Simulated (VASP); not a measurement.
Calculation: PBE GGA, VASP's PBE PAW potentials (set 64) (plane waves; VASP 6.6.1).

The input files of a VASP run:

**INCAR**
```
LASPH = T   ! aspherical one-centre terms
PREC = Accurate
ALGO = Normal   ! blocked Davidson
ISIF = 2
ISMEAR = -1
LCHARG = F
LREAL = F   ! projection in real space or not
EDIFF = 1E-6
SIGMA = 0.1   ! width (eV)
ENCUT = 400   ! plane-wave cut-off (eV)
SYSTEM = TiN
NELM = 100   ! most electronic steps
LWAVE = F
GGA = PE   ! PBE
LMAXMIX = 4   ! l cut-off of mixed one-centre charges
```

File KPOINTS:
```
Automatic mesh
0
Gamma
11 11 11
0 0 0
```

File POSCAR:
```
TiN
1
    0.0000000000     2.1026000000     2.1026000000
    2.1026000000     0.0000000000     2.1026000000
    2.1026000000     2.1026000000     0.0000000000
Ti N
1 1
Direct
  0.0000000000   0.0000000000   0.0000000000
  0.5000000000   0.5000000000   0.5000000000
```

POTCAR, in this order: Ti_sv N (PBE.64 set). Program: vasp_std.

At this cut-off the stress carries a Pulay error, which pulls relaxed volumes low. Gaps are read on the run's mesh, which can miss a band edge.

Question: What does the run give for the energy per atom (σ→0), pressure, band gap (on the k-mesh)?

Answer: 
```
Property                                                     Value
------------------------  ----------------------------------------
energy per atom (σ→0)                               -9.802 eV/atom
band gap (on the k-mesh)  none (metal, semimetal or under 0.01 eV)
pressure                                                  4.81 GPa
```

File OSZICAR:
```
...
DAV:   8    -0.196995298063E+02   -0.52124E-01   -0.90240E-01  1484   0.139E+01    0.351E+00
DAV:   9    -0.196235347323E+02    0.75995E-01   -0.20607E-01  1456   0.708E+00    0.101E+00
DAV:  10    -0.196210582248E+02    0.24765E-02   -0.58681E-02  1464   0.363E+00    0.533E-01
DAV:  11    -0.196196730142E+02    0.13852E-02   -0.65378E-03  1532   0.114E+00    0.123E-01
DAV:  12    -0.196196152872E+02    0.57727E-04   -0.83735E-04  1840   0.452E-01    0.378E-02
DAV:  13    -0.196196091046E+02    0.61826E-05   -0.11942E-04  1680   0.160E-01    0.134E-02
DAV:  14    -0.196196094295E+02   -0.32492E-06   -0.58835E-06  1540   0.298E-02
   1 F= -.19619609E+02 E0= -.19603822E+02  d E =-.315753E-01
```

The structure is the rock-salt cell of a computed database's TiN entry with its lattice scaled, so the pressure isn't that of the database's own cell; how it stands against other phases isn't given here. The cell was not relaxed at this level. The run is one of a series of settings (KPOINTS 11×11×11 Γ-centred mesh against the base run), some of them coarse on purpose. The electron count is odd and the run is not spin-polarised, which forces a metal.
